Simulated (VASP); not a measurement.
# Sn2B3Rh (R-3m) in VASP: further runs

Runs on Sn2B3Rh. Level: PBEsol. Tasks: single point, relaxation of cell and atoms.

Everything below comes from runs of VASP 6.6.1. Logs are shortened: lines on timing, memory, paths and dates and some standing lists are left out, and cuts for length are marked.

### Step 1. The cell of the first run

Symmetry: R-3m, No. 166, trigonal system. Conventional cell: a = 5.429 Å, b = 5.429 Å, c = 9.758 Å, α = 90.00°, β = 90.00°, γ = 120.00°. Within 3.2 Å of Sn (site symmetry 3m) lie 9 B at 2.43 to 3.05 Å and 4 Sn at 2.79 to 3.17 Å and 3 Rh at 3.14 Å. Rh (site symmetry -3m) has 6 B at 2.26 Å within 3.0 Å. B (site symmetry 2/m) has 2 Rh at 2.26 Å and 6 Sn at 2.43 to 3.05 Å and 4 B at 2.71 Å within 3.1 Å.

### Step 2. Single point, PBEsol

INCAR

```
  PREC = Accurate
  ENCUT = 520
  EDIFF = 1E-6
  ISMEAR = -1
  SIGMA = 0.05
  LREAL = False
  LASPH = True
  NELM = 80
  ALGO = Normal
  ISIF = 2
  LWAVE = False
  LCHARG = False
  GGA = PS
  NBANDS = 35
```

KPOINTS

```
regular mesh
0
Gamma
  7 7 7
```

POSCAR

```
Sn2B3Rh
1.0
    2.7146484768      1.5673030289      3.2526576593
   -2.7146484768      1.5673030289      3.2526576593
    0.0000000000     -3.1346060577      3.2526576593
Sn Rh B
2 1 3
Direct
    0.3571540634      0.3571540634      0.3571540634
    0.6428459366      0.6428459366      0.6428459366
    0.0000000000      0.0000000000      0.0000000000
    0.0000000000      0.0000000000      0.5000000000
    0.5000000000      0.0000000000      0.0000000000
    0.0000000000      0.5000000000      0.0000000000
```

Potentials or basis: VASP PAW PBE potentials, release 64 (Sn_d, Rh_pv, B).

Launch:

```sh
$ cat potpaw_PBE.64/Sn_d/POTCAR potpaw_PBE.64/Rh_pv/POTCAR potpaw_PBE.64/B/POTCAR > POTCAR
$ mpirun -np 1 vasp_std > vasp.out
```

OUTCAR:

```text
PREC = Accurate
   ENCUT = 520
   EDIFF = 1E-6
   ISMEAR = -1
   LREAL = False
   LASPH = True
   NELM = 80
   ISIF = 2
   GGA = PS

 ion  position               nearest neighbor table
   1  0.357  0.357  0.357-   5 2.43   6 2.43   4 2.43   2 2.79   3 3.14   3 3.14   3 3.14   2 3.17
                             2 3.17   2 3.17   3 3.49
   2  0.643  0.643  0.643-   5 2.43   6 2.43   4 2.43   1 2.79   3 3.14   3 3.14   3 3.14   1 3.17
                             1 3.17   1 3.17   3 3.49
   3  0.000  0.000  0.000-   4 2.26   4 2.26   6 2.26   5 2.26   6 2.26   5 2.26   1 3.14   2 3.14
                             1 3.14   2 3.14   1 3.14   2 3.14   2 3.49   1 3.49
   4  0.000  0.000  0.500-   3 2.26   3 2.26   1 2.43   2 2.43
   5  0.500  0.000  0.000-   3 2.26   3 2.26   1 2.43   2 2.43
   6  0.000  0.500  0.000-   3 2.26   3 2.26   1 2.43   2 2.43

  LATTYP: Found a trigonal (rhomboedric) cell.
 ALAT       =     4.5172488293
 COS(alpha) =     0.2777140481

  Lattice vectors:

 A1 = (   2.7146484768,   1.5673030289,   3.2526576593)
 A2 = (  -2.7146484768,   1.5673030289,   3.2526576593)
 A3 = (   0.0000000000,  -3.1346060577,   3.2526576593)

Analysis of symmetry for initial positions (statically):
=====================================================================
 Subroutine PRICEL returns:
 Original cell was already a primitive cell.

 Routine SETGRP: Setting up the symmetry group for a
 trigonal (rhombohedral) supercell.

 Subroutine GETGRP returns: Found 12 space group operations
 (whereof 12 operations were pure point group operations)
 out of a pool of 12 trial point group operations.

The static configuration has the point symmetry D_3d.

Analysis of symmetry for dynamics (positions and initial velocities):
=====================================================================
 Subroutine PRICEL returns:
 Original cell was already a primitive cell.

 Routine SETGRP: Setting up the symmetry group for a
 trigonal (rhombohedral) supercell.

 Subroutine GETGRP returns: Found 12 space group operations
 (whereof 12 operations were pure point group operations)
 out of a pool of 12 trial point group operations.

The dynamic configuration has the point symmetry D_3d.

 Subroutine INISYM returns: Found 12 space group operations
 (whereof 12 operations are pure point group operations),
 and found     1 'primitive' translations

----------------------------------------------------------------------------------------

                                     Primitive cell
[... 103 lines left out ...]
   IBRION =     -1    ionic relax: 0-MD 1-quasi-New 2-CG
   NFREE  =      0    steps in history (QN), initial steepest desc. (CG)
   ISIF   =      2    stress and relaxation
   ISYM   =      2    0-nonsym 1-usesym 2-fastsym
   POTIM  = 0.5000    time-step for ionic-motion
   TEBEG  =    0.0;   TEEND  =   0.0 temperature during run
   PSTRESS=    0.0 pullay stress
   NELECT =      52.0000    total number of electrons
   NUPDOWN=      -1.0000    fix difference up-down
   EMIN   =  10.00;   EMAX   =-10.00  energy-range for DOS
   EFERMI =   0.00;   METHOD = LEGACY
   ISMEAR =    -1;   SIGMA  =   0.05  broadening in eV -4-tet -1-fermi 0-gaus
   EFERMI_NEDOS =   21; number of points for ismear=-14 and -15
   IALGO  =     38    algorithm
   IMIX   =      4    mixing-type and parameters
     AMIX     =   0.40;   BMIX     =  1.00
     AMIX_MAG =   1.60;   BMIX_MAG =  1.00
  volume/ion in A,a.u.               =      13.84        93.39
  Fermi-wavevector in a.u.,A,eV,Ry     =   1.400631  2.646810 26.691482  1.961769
  Thomas-Fermi vector in A             =   2.523573
   LORBIT       =      0    0 simple, 1 ext, 2 COOP (PROOUT), +10 PAW based schemes
   GGA     = PS    functional components
   LHFCALC =     F    Hartree Fock is set to
   AEXX    =    0.0000 exact exchange contribution
   IVDW    =     0    specifies the selected vdW correction
   LEPSILON=     F    determine dielectric tensor
   LRPA    =     F    only Hartree local field effects (RPA)
 non-spin polarized calculation
  energy-cutoff  :      520.00
  volume of cell :       83.03
 maximum number of plane-waves:      2250
 NGX is ok and might be reduce to    36
   NGX = 17   NGY = 17   NGZ = 17

 number of electron      51.9999991 magnetization

 Free energy of the ion-electron system (eV)
  ---------------------------------------------------
  ext. energy  EPLUGINS =         0.00000000
  ---------------------------------------------------
  free energy    TOTEN  =       -31.86081974 eV

  energy without entropy =      -31.84015243  energy(sigma->0) =      -31.85048609

 E-fermi :   9.4821     XC(G=0): -11.9793

 val. band max:        9.4816813377   @ k =   0.4286   0.2857   0.0000
 cond. band min:       9.4851925978   @ k =  -0.1429   0.4286   0.1429
 fundamental gap:      0.0035112601
 Fermi energy:         9.4821453557

 k-point     1 :       0.0000    0.0000    0.0000
  band No.  band energies     occupation
      1     -37.5679      2.00000
      2     -37.2895      2.00000
      3     -37.2895      2.00000
      4     -12.3728      2.00000
      5     -12.2624      2.00000
      6     -12.2624      2.00000
[... 901 lines left out ...]
     34      15.6269      0.00000
     35      15.8251      0.00000

 [... further k-points ...]

------------------------ aborting loop because EDIFF is reached ----------------------------------------

  FORCE on cell =-STRESS in cart. coord.  units (eV):
  Direction    XX          YY          ZZ          XY          YZ          ZX
  --------------------------------------------------------------------------------------
  -------------------------------------------------------------------------------------
  Total       -0.0332341     -0.0332341     -0.0015734      0.0000000     -0.0000000      0.0000000
  in kB       -0.6412658     -0.6412658     -0.0303590      0.0000000     -0.0000000      0.0000000
  external PRESSURE =      -0.4376302 kB  Pullay stress =       0.0000000 kB

 VOLUME and BASIS-vectors are now :
 -----------------------------------------------------------------------------
  energy-cutoff  :      520.00
  volume of cell :       83.03
      direct lattice vectors                 reciprocal lattice vectors
     2.714648477  1.567303029  3.252657659     0.184185910  0.106339785  0.102480300
    -2.714648477  1.567303029  3.252657659    -0.184185910  0.106339785  0.102480300
     0.000000000 -3.134606058  3.252657659     0.000000000 -0.212679569  0.102480300

 POSITION                                       TOTAL-FORCE (eV/Angst)
 -----------------------------------------------------------------------------------
      0.00000      0.00000      3.48510         0.000000     -0.000000     -0.008078
      0.00000      0.00000      6.27287         0.000000      0.000000      0.008078
      0.00000      0.00000      0.00000        -0.000000      0.000000      0.000000
      0.00000     -1.56730      1.62633         0.000000      0.000000      0.000000
      1.35732      0.78365      1.62633         0.000000     -0.000000      0.000000
     -1.35732      0.78365      1.62633         0.000000      0.000000      0.000000
 -----------------------------------------------------------------------------------
    total drift:                               -0.000000      0.000000     -0.000000

  FREE ENERGIE OF THE ION-ELECTRON SYSTEM (eV)
  ---------------------------------------------------
  free  energy   TOTEN  =       -31.8608197417 eV

  energy  without entropy=      -31.8401524306  energy(sigma->0) =      -31.85048609
```

stdout:

```text
POSCAR found type information on POSCAR SnRhB
 POSCAR found :  3 types and       6 ions
 scaLAPACK will be used
 -----------------------------------------------------------------------------
|                                                                             |
|                                                                             |
|     You enforced a specific xc type in the INCAR file but a different       |
|     I HOPE YOU KNOW WHAT YOU ARE DOING!                                     |
|                                                                             |
 -----------------------------------------------------------------------------

 LDA part: xc-table for (Slater+PW92), standard interpolation
 POSCAR, INCAR and KPOINTS ok, starting setup
 FFT: planning ... GRIDC
 FFT: planning ... GRID_SOFT
 FFT: planning ... GRID
 WAVECAR not read
 entering main loop
```

Run time: 74 s. Hardware: 1 thread of AMD EPYC 9R45 (Zen 5), shared host; peak memory 0.24 GiB.

Results:

| Item | Value |
| --- | --- |
| Free energy | -31.8608 eV |
| Pressure | 0.0 GPa |
| Largest force | 0.008 eV/Å |
| Band gap on the k mesh | zero (bands 26 and 27 overlap by 1.58 eV) |

Forces on the atoms (eV/Å):
```
Sn   0.000  0.000 -0.008
Sn   0.000  0.000  0.008
Rh   0.000  0.000  0.000
B    0.000  0.000  0.000
B    0.000  0.000  0.000
B    0.000  0.000  0.000
```

Caveat: the PAW data sets were made with another functional, which shifts forces and pressure a little; spin-orbit coupling is left out, which moves the levels of the heavy elements.

### Step 3. Relaxation of cell and atoms, PBEsol

This run uses another cell than the first one, of 13.33 Å³/atom.

INCAR

```
SYSTEM = Sn2B3Rh
  PREC = Accurate
  ENCUT = 600
  EDIFF = 1E-7
  ISMEAR = -1
  SIGMA = 0.05
  LREAL = .False.
  LASPH = .True.
  NELM = 80
  ALGO = Normal
  ISIF = 3
  LWAVE = .False.
  LCHARG = .False.
  GGA = PS
  IBRION = 2
  NSW = 90
  EDIFFG = -0.015
```

KPOINTS

```
regular mesh
0
Gamma
  7 7 7
  0 0 0
```

POSCAR

```
Sn2B3Rh
1.0
    2.4550000000      1.4173949110      3.8320000000
   -2.4550000000      1.4173949110      3.8320000000
    0.0000000000     -2.8347898220      3.8320000000
Sn Rh B
2 1 3
Direct
    0.3774333330      0.3774333330      0.3774333330
    0.6225666670      0.6225666670      0.6225666670
    0.0000000000      0.0000000000      0.0000000000
    0.0000000000      0.0000000000      0.5000000000
    0.5000000000      0.0000000000      0.0000000000
    0.0000000000      0.5000000000      0.0000000000
```

Potentials or basis: VASP PAW PBE potentials, release 64 (Sn_d, Rh_pv, B).

Launch:

```sh
$ cat potpaw_PBE.64/Sn_d/POTCAR potpaw_PBE.64/Rh_pv/POTCAR potpaw_PBE.64/B/POTCAR > POTCAR
$ mpirun -np 1 vasp_std > vasp.out
```

OUTCAR:

```text
SYSTEM = Sn2B3Rh
   PREC = Accurate
   ENCUT = 600
   EDIFF = 1E-7
   ISMEAR = -1
   LREAL = .False.
   LASPH = .True.
   NELM = 80
   ISIF = 3
   GGA = PS
   IBRION = 2
   NSW = 90
   EDIFFG = -0.015

 ion  position               nearest neighbor table
   1  0.377  0.377  0.377-   5 2.81   6 2.81   4 2.81   2 2.82   4 2.83   4 2.83   6 2.83   5 2.83
                             5 2.83   6 2.83   3 2.88   3 2.88   3 2.88   2 3.01   2 3.01   2 3.01
   2  0.623  0.623  0.623-   5 2.81   6 2.81   4 2.81   1 2.82   4 2.83   4 2.83   5 2.83   5 2.83
                             6 2.83   6 2.83   3 2.88   3 2.88   3 2.88   1 3.01   1 3.01   1 3.01
   3  0.000  0.000  0.000-   5 2.38   6 2.38   6 2.38   5 2.38   4 2.38   4 2.38   1 2.88   2 2.88
                             1 2.88   2 2.88   1 2.88   2 2.88
   4  0.000  0.000  0.500-   3 2.38   3 2.38   1 2.81   2 2.81   2 2.83   2 2.83   1 2.83   1 2.83

   5  0.500  0.000  0.000-   3 2.38   3 2.38   1 2.81   2 2.81   2 2.83   1 2.83   1 2.83   2 2.83

   6  0.000  0.500  0.000-   3 2.38   3 2.38   1 2.81   2 2.81   2 2.83   1 2.83   2 2.83   1 2.83

  LATTYP: Found a trigonal (rhomboedric) cell.
 ALAT       =     4.7665771088
 COS(alpha) =     0.4694580337

  Lattice vectors:

 A1 = (   2.4550000000,   1.4173949110,   3.8320000000)
 A2 = (  -2.4550000000,   1.4173949110,   3.8320000000)
 A3 = (   0.0000000000,  -2.8347898220,   3.8320000000)

Analysis of symmetry for initial positions (statically):
=====================================================================
 Subroutine PRICEL returns:
 Original cell was already a primitive cell.

 Routine SETGRP: Setting up the symmetry group for a
[... 292 lines left out ...]

  energy  without entropy=      -31.3545291691  energy(sigma->0) =      -31.36980632

 E-fermi :  10.4923     XC(G=0): -12.3263

 val. band max:       10.4919348649   @ k =  -0.4286  -0.4286   0.1429
 cond. band min:      10.5000985671   @ k =   0.4286   0.1429   0.0000
 fundamental gap:      0.0081637022
 Fermi energy:        10.4922837264

 k-point     1 :       0.0000    0.0000    0.0000
  band No.  band energies     occupation
      1     -36.7571      2.00000
      2     -36.4953      2.00000
      3     -36.4953      2.00000
      4     -11.3855      2.00000
      5     -11.3469      2.00000
      6     -11.3469      2.00000
[... 805 lines left out ...]
     30      13.4461      0.00000
     31      14.2776      0.00000

 [... further k-points ...]

[... ionic steps 4 to 18 ...]

--------------------------------------- Ionic step       19  -------------------------------------------

 number of electron      52.0000003 magnetization

------------------------ aborting loop because EDIFF is reached ----------------------------------------
[... 75 lines left out ...]
--------------------------------------- Ionic step       21  -------------------------------------------

 number of electron      52.0000003 magnetization

 Free energy of the ion-electron system (eV)
  ---------------------------------------------------
  ext. energy  EPLUGINS =         0.00000000
  ---------------------------------------------------
  free energy    TOTEN  =       -31.85813653 eV

  energy without entropy =      -31.83746598  energy(sigma->0) =      -31.84780126

 E-fermi :   9.4828     XC(G=0): -11.9795

 val. band max:        9.4825260542   @ k =   0.4286   0.2857   0.0000
 cond. band min:       9.4864866166   @ k =  -0.1429   0.4286   0.1429
 fundamental gap:      0.0039605624
 Fermi energy:         9.4827727939

 k-point     1 :       0.0000    0.0000    0.0000
  band No.  band energies     occupation
      1     -37.5695      2.00000
      2     -37.2897      2.00000
      3     -37.2897      2.00000
      4     -12.3720      2.00000
      5     -12.2618      2.00000
      6     -12.2618      2.00000
[... 840 lines left out ...]
  FREE ENERGIE OF THE ION-ELECTRON SYSTEM (eV)
  ---------------------------------------------------
  free  energy   TOTEN  =       -31.8581365326 eV

  energy  without entropy=      -31.8374659843  energy(sigma->0) =      -31.84780126

 reached required accuracy - stopping structural energy minimisation
```

OSZICAR:

```text
N       E                     dE             d eps       ncg     rms          rms(c)
DAV:   1     0.579119696725E+03    0.57912E+03   -0.28713E+04  2835   0.270E+03
DAV:   2     0.339262112686E+02   -0.54519E+03   -0.53565E+03  2749   0.681E+02
DAV:   3    -0.291551933674E+02   -0.63081E+02   -0.61471E+02  3080   0.192E+02
DAV:   4    -0.324749160893E+02   -0.33197E+01   -0.32523E+01  3378   0.413E+01
[... 229 lines left out ...]
DAV:   3    -0.318582004717E+02    0.16020E-03   -0.73615E-04  3308   0.222E-01    0.476E-02
DAV:   4    -0.318581380885E+02    0.62383E-04   -0.16280E-04  3273   0.117E-01    0.127E-02
DAV:   5    -0.318581370712E+02    0.10174E-05   -0.29116E-05  3455   0.418E-02    0.580E-03
DAV:   6    -0.318581365829E+02    0.48827E-06   -0.27519E-06  3451   0.134E-02    0.217E-03
DAV:   7    -0.318581365326E+02    0.50316E-07   -0.19043E-07  2071   0.445E-03
  21 F= -.31858137E+02 E0= -.31847801E+02  d E =-.647450E-04
```

It took 24 min on 1 thread of AMD EPYC 9R45 (Zen 5), shared host; peak memory 0.31 GiB.

What came out:

| Item | Value |
| --- | --- |
| Free energy | -31.8581 eV |
| Relaxed volume | 13.84 Å³/atom |
| Relaxed cell | a = 4.517 Å, b = 4.517 Å, c = 4.517 Å, α = 73.86°, β = 73.86°, γ = 73.86° |
| Space group after relaxing (to 0.1 Å) | R-3m (No. 166) |
| Energy gained by relaxing | 86.7 meV/atom |
| Ionic steps | 21 |
| Pressure after relaxing | 0.0 GPa |
| Largest force after relaxing | 0.004 eV/Å |
| Band gap on the k mesh | zero (bands 26 and 27 overlap by 1.58 eV) |

Forces on the atoms (eV/Å):
```
Sn   0.000  0.000 -0.004
Sn   0.000  0.000  0.004
Rh   0.000  0.000  0.000
B    0.000  0.000  0.000
B    0.000  0.000  0.000
B    0.000  0.000  0.000
```

The path:
```tsv
step	energy change (eV)	largest force (eV/Å)	pressure (GPa)	volume (Å³)
1	0.0000	0.4366	-1.00	80.01
2	-0.0278	0.3050	0.74	79.05
3	-0.0471	0.0799	3.90	77.45
4	-0.0566	0.0559	3.97	77.45
5	-0.0862	0.0159	4.17	77.42
6	-0.1457	0.1737	4.72	77.34
7	-0.2245	0.6131	6.98	77.07
8	-0.2825	0.6309	5.70	77.92
9	-0.4095	0.6989	2.49	80.44
10	-0.4560	0.7510	-1.16	85.24
11	-0.4689	0.7536	-0.44	83.81
12	-0.4908	0.5941	-0.32	83.73
13	-0.5156	0.0677	0.21	83.48
14	-0.5157	0.1041	0.17	83.50
15	-0.5157	0.0881	0.18	83.49
16	-0.5168	0.0617	-0.09	83.58
17	-0.5177	0.0127	-0.59	83.76
18	-0.5186	0.0085	-0.44	83.60
19	-0.5201	0.0058	0.03	83.11
20	-0.5201	0.0089	0.12	83.00
21	-0.5202	0.0043	0.03	83.03
```

Final structure:
```xyz
6
Lattice="2.7143 1.5671 3.2533 -2.7143 1.5671 3.2533 0.0000 -3.1342 3.2533" Properties=species:S:1:pos:R:3 pbc="T T T"
Sn    0.0000    0.0000    3.4857
Sn    0.0000    0.0000    6.2742
Rh    0.0000    0.0000    0.0000
B     0.0000   -1.5671    1.6266
B     1.3572    0.7836    1.6266
B    -1.3572    0.7836    1.6266
```

Caveat: the PAW data sets were made with another functional, which shifts forces and pressure a little; spin-orbit coupling is left out, which moves the levels of the heavy elements.
